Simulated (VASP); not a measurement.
All values below come from PBEsol GGA, VASP's PBE PAW potentials (set 64) (plane waves; VASP 6.6.1).

The input files of a VASP run:

**POSCAR**
```
TaC
1
   -0.0000000000     2.2216980437     2.2216980437
    2.2216980437    -0.0000000000     2.2216980437
    2.2216980437     2.2216980437    -0.0000000000
Ta C
1 1
Direct
  0.0000000000   0.0000000000   0.0000000000
  0.5000000000   0.5000000000   0.5000000000
```

### KPOINTS
```
K-points
0
Gamma
16 16 16
0 0 0
```

**INCAR**
```
ALGO = Fast
EDIFF = 1E-5
EDIFFG = -0.03
ENCUT = 450
GGA = PS
IBRION = 2
ISIF = 2
ISMEAR = 1
LASPH = .True.
LCHARG = .False.
LMAXMIX = 6
LREAL = .False.
LWAVE = .False.
NELM = 100
NELMIN = 4
NSW = 20
PREC = Normal
SIGMA = 0.1
SYSTEM = TaC
```

POTCAR, in this order: Ta_pv C (PBE.64 set). Program: vasp_std.

The run wrote:

### OSZICAR
```
       N       E                     dE             d eps       ncg     rms          rms(c)
DAV:   1     0.690399389276E+02    0.69040E+02   -0.77228E+03  3190   0.120E+03
DAV:   2    -0.238653391532E+02   -0.92905E+02   -0.89404E+02  3637   0.301E+02
DAV:   3    -0.267329077684E+02   -0.28676E+01   -0.28170E+01  4067   0.480E+01
DAV:   4    -0.267726387537E+02   -0.39731E-01   -0.39351E-01  3769   0.518E+00
DAV:   5    -0.267732990398E+02   -0.66029E-03   -0.66017E-03  4041   0.500E-01    0.259E+01
RMM:   6    -0.234817941057E+02    0.32915E+01   -0.10164E+01  3336   0.216E+01    0.105E+01
RMM:   7    -0.235612409304E+02   -0.79447E-01   -0.16093E+00  3366   0.878E+00    0.544E+00
RMM:   8    -0.235387047782E+02    0.22536E-01   -0.18720E-01  3256   0.311E+00    0.634E-01
RMM:   9    -0.235290155307E+02    0.96892E-02   -0.85132E-02  3264   0.180E+00    0.185E-01
RMM:  10    -0.235293809617E+02   -0.36543E-03   -0.10049E-02  3312   0.791E-01    0.140E-01
RMM:  11    -0.235291442674E+02    0.23669E-03   -0.16994E-03  3352   0.339E-01    0.406E-02
RMM:  12    -0.235291621390E+02   -0.17872E-04   -0.25476E-04  3254   0.139E-01    0.294E-02
RMM:  13    -0.235291659706E+02   -0.38316E-05   -0.65639E-05  2655   0.699E-02
   1 F= -.23529166E+02 E0= -.23529230E+02  d E =-.235292E+02
```

**OUTCAR**
```
------------------------ aborting loop because EDIFF is reached ----------------------------------------
  FORCE on cell =-STRESS in cart. coord.  units (eV):
  Direction    XX          YY          ZZ          XY          YZ          ZX
  --------------------------------------------------------------------------------------
  Total       -0.0370666     -0.0370666     -0.0370666      0.0000000      0.0000000      0.0000000
  in kB       -2.7077463     -2.7077463     -2.7077463      0.0000000      0.0000000      0.0000000
  external PRESSURE =      -2.7077463 kB  Pullay stress =       0.0000000 kB
  volume of cell :       21.93
      direct lattice vectors                 reciprocal lattice vectors
     0.000000000  2.221698044  2.221698044    -0.225053086  0.225053086  0.225053086
     2.221698044  0.000000000  2.221698044     0.225053086 -0.225053086  0.225053086
     2.221698044  2.221698044  0.000000000     0.225053086  0.225053086 -0.225053086
  FREE ENERGIE OF THE ION-ELECTRON SYSTEM (eV)
  ---------------------------------------------------
  free  energy   TOTEN  =       -23.5291659706 eV

  energy  without entropy=      -23.5293575048  energy(sigma->0) =      -23.52922982

 reached required accuracy - stopping structural energy minimisation
```
(Selected blocks of OUTCAR.)

At this cut-off the stress carries a Pulay error, which pulls relaxed volumes low.

The compound is TaC in the rock salt structure. It was relaxed first. The electron count is odd and the run is not spin-polarised, which forces a metal.
